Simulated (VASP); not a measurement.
Computed with PBE GGA, VASP's PBE PAW potentials (set 64) (plane waves; VASP 6.6.1).

The input files of a VASP run:

**INCAR**
```
! general
SYSTEM  = TaC
PREC    = Accurate
ENCUT   = 400
LREAL   = .FALSE.   ! projection in real space or not
LASPH   = .TRUE.   ! aspherical one-centre terms

! electronic loop
EDIFF   = 1E-6
NELM    = 100   ! most electronic steps
ALGO    = Normal
LMAXMIX = 6   ! l cut-off of mixed one-centre charges

! smearing
ISMEAR  = 1   ! Methfessel-Paxton
SIGMA   = 0.1   ! width (eV)

! functional
GGA     = PE   ! PBE

! ions
ISIF    = 2   ! forces and stress, cell fixed

! output
LWAVE   = .FALSE.
LCHARG  = .FALSE.
```

**KPOINTS**
```
K-points
0
gamma
 9 9 9
0 0 0
```

File POSCAR:
```
TaC
1.0
  0.0000000000   2.2339000000   2.2339000000
  2.2339000000   0.0000000000   2.2339000000
  2.2339000000   2.2339000000   0.0000000000
Ta C
1 1
Cartesian
 -0.0005808140  -0.0153156184  -0.0183447868
  2.2344808140   2.2492156184   2.2522447868
```

POTCAR, in this order: Ta_pv C (PBE.64 set). Program: vasp_std.

At this cut-off the stress carries a Pulay error, which pulls relaxed volumes low. Unless said otherwise, spin-orbit coupling is left out, though it shifts the bands of the heavy elements here.

Question: What does the run give for the energy per atom (σ→0), pressure, band gap (on the k-mesh)?

Answer: 
```json
{
  "energy per atom (σ→0)": "-1070.0 kJ/mol of atoms",
  "band gap (on the k-mesh)": "none (metal, semimetal or under 0.01 eV)",
  "pressure": "1.92 GPa"
}
```

### OSZICAR
```
...
DAV:   7    -0.222055646566E+02    0.49361E-01   -0.30942E-01  9093   0.511E+00    0.572E+00
DAV:   8    -0.221806437121E+02    0.24921E-01   -0.61534E-02  8735   0.242E+00    0.367E-01
DAV:   9    -0.221798305244E+02    0.81319E-03   -0.79390E-03  9497   0.601E-01    0.195E-01
DAV:  10    -0.221796327586E+02    0.19777E-03   -0.15935E-03  8927   0.362E-01    0.355E-02
DAV:  11    -0.221796131893E+02    0.19569E-04   -0.68879E-05  9453   0.893E-02    0.209E-02
DAV:  12    -0.221796099277E+02    0.32616E-05   -0.11431E-05  9540   0.331E-02    0.793E-03
DAV:  13    -0.221796095872E+02    0.34056E-06   -0.30531E-07  4456   0.698E-03
   1 F= -.22179610E+02 E0= -.22179227E+02  d E =-.114769E-02
```

The structure comes from a computed database's TaC entry; how it stands against other phases isn't given here. The cell was not relaxed at this level, atoms are displaced from their ideal sites. The electron count is odd and the run is not spin-polarised, which forces a metal.
